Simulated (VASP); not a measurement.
Calculation: rev-vdW-DF2, VASP's PBE PAW potentials (set 64) (plane waves; VASP).

VASP ran on this input.

File POSCAR:
```
Sn
1
    0.0000000000     3.3354947843     3.3354947843
    3.3354947843     0.0000000000     3.3354947843
    3.3354947843     3.3354947843     0.0000000000
Sn
2
Direct
  0.0000000000   0.0000000000   0.0000000000
  0.2500000000   0.2500000000   0.2500000000
```

File KPOINTS:
```
Regular mesh
0
gamma
  10 10 10
```

### INCAR
```
ISIF=2   # forces and stress, cell fixed
PREC=Accurate
LREAL=.False.
PARAM2=0.7114
AGGAC=0.0
LASPH=.True.   # aspherical one-centre terms
ISMEAR=1   # Methfessel-Paxton
ZAB_VDW=-1.8867
NELM=100   # most electronic steps
LCHARG=.False.
LWAVE=.False.
LMAXMIX=4   # l cut-off of mixed one-centre charges
LUSE_VDW=.True.
ENCUT=520   # plane-wave cut-off (eV)
ALGO=Normal   # blocked Davidson
PARAM1=0.1234568
SYSTEM=Sn
GGA=MK
SIGMA=0.1   # width (eV)
EDIFF=1E-7
```

POTCAR, in this order: Sn_d (PBE.64 set). Program: vasp_std.

What VASP printed:

File OSZICAR:
```
       N       E                     dE             d eps       ncg     rms          rms(c)
DAV:   1     0.211157250037E+03    0.21116E+03   -0.15053E+04  1694   0.214E+03
DAV:   2     0.176288410502E+02   -0.19353E+03   -0.19113E+03  1694   0.434E+02
DAV:   3    -0.138396168325E+01   -0.19013E+02   -0.18886E+02  1898   0.145E+02
DAV:   4    -0.199545597046E+01   -0.61149E+00   -0.61068E+00  1892   0.283E+01
DAV:   5    -0.202056236399E+01   -0.25106E-01   -0.25106E-01  2324   0.529E+00    0.270E+00
DAV:   6    -0.197780638537E+01    0.42756E-01   -0.30786E-02  1886   0.236E+00    0.156E+00
DAV:   7    -0.195474777519E+01    0.23059E-01   -0.51894E-02  1742   0.239E+00    0.159E-01
DAV:   8    -0.195557963219E+01   -0.83186E-03   -0.43173E-03  1894   0.860E-01    0.582E-02
DAV:   9    -0.195576739510E+01   -0.18776E-03   -0.24701E-04  2094   0.126E-01    0.163E-02
DAV:  10    -0.195576637148E+01    0.10236E-05   -0.21545E-05  2046   0.564E-02    0.412E-03
DAV:  11    -0.195576791963E+01   -0.15482E-05   -0.26603E-06  1712   0.112E-02    0.151E-03
DAV:  12    -0.195576809519E+01   -0.17556E-06   -0.88338E-08  1422   0.309E-03    0.601E-04
DAV:  13    -0.195576808879E+01    0.63983E-08   -0.21241E-08   924   0.171E-03
   1 F= -.19557681E+01 E0= -.19555921E+01  d E =-.528002E-03
```

OUTCAR:
```
------------------------ aborting loop because EDIFF is reached ----------------------------------------
  FORCE on cell =-STRESS in cart. coord.  units (eV):
  Direction    XX          YY          ZZ          XY          YZ          ZX
  --------------------------------------------------------------------------------------
  Total       -0.4722768     -0.4722768     -0.4722768     -0.0000000      0.0000000     -0.0000000
  in kB      -10.1952156    -10.1952156    -10.1952156     -0.0000000      0.0000000     -0.0000000
  external PRESSURE =     -10.1952156 kB  Pullay stress =       0.0000000 kB
  volume of cell :       74.22
      direct lattice vectors                 reciprocal lattice vectors
     0.000000000  3.335494784  3.335494784    -0.149902798  0.149902798  0.149902798
     3.335494784  0.000000000  3.335494784     0.149902798 -0.149902798  0.149902798
     3.335494784  3.335494784  0.000000000     0.149902798  0.149902798 -0.149902798
 POSITION                                       TOTAL-FORCE (eV/Angst)
 -----------------------------------------------------------------------------------
      0.00000      0.00000      0.00000         0.000000      0.000000      0.000000
      1.66775      1.66775      1.66775        -0.000000     -0.000000     -0.000000
 -----------------------------------------------------------------------------------
    total drift:                                0.000000      0.000000      0.000000
  FREE ENERGIE OF THE ION-ELECTRON SYSTEM (eV)
  ---------------------------------------------------
  free  energy   TOTEN  =        -1.9557680888 eV

  energy  without entropy=       -1.9552400868  energy(sigma->0) =       -1.95559209
```
(Selected blocks of OUTCAR.)

The compound is Sn in the diamond structure, grey tin, stable below 13 °C. This cell is one point of a volume scan, at 1.03 of the reference volume.
